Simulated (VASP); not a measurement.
Level of theory: PBE GGA, VASP's PBE PAW potentials (set 64) (plane waves; VASP).

The input files of a VASP run:

**INCAR**
```
# general
SYSTEM  = Te
PREC    = Accurate
ENCUT   = 480
LREAL   = F   # projection in real space or not
LASPH   = T   # aspherical one-centre terms

# electronic loop
EDIFF   = 1E-7
NELM    = 100   # most electronic steps
ALGO    = Normal   # blocked Davidson
LMAXMIX = 4   # l cut-off of mixed one-centre charges

# smearing
ISMEAR  = 0
SIGMA   = 0.05

# functional
GGA     = PE   # PBE

# ions
ISIF    = 2   # forces and stress, cell fixed

# output
LWAVE   = F
LCHARG  = F
```

File KPOINTS:
```
kpoints
0
Gamma
  6 6 4
0 0 0
```

### POSCAR
```
Te
1
    2.2671593274    -3.9268348283     0.0000000000
    2.2671593274     3.9268348283    -0.0000000000
   -0.0000000000     0.0000000000     5.9565982765
Te
3
Direct
  1.0000000000   0.2663042007   0.6666670000
  0.7281822918   0.7281822918   0.0000000000
  0.2663042007   1.0000000000   0.3333330000
```

POTCAR, in this order: Te (PBE.64 set). Program: vasp_std.

Question: What will the output report for the number of irreducible k-points (NKPTS), number of bands (NBANDS), largest plane-wave count, number of space-group operations, FFT grid (NGX, NGY, NGZ)?

Answer: 
```yaml
number of irreducible k-points (NKPTS): 47
number of bands (NBANDS): 13
largest_plane_wave_count: 2554
number_of_space_group_operations: 2
FFT grid (NGX, NGY, NGZ): 32 × 32 × 48
```

The compound is Te in the trig structure. This cell was strained or had an atom moved on purpose.
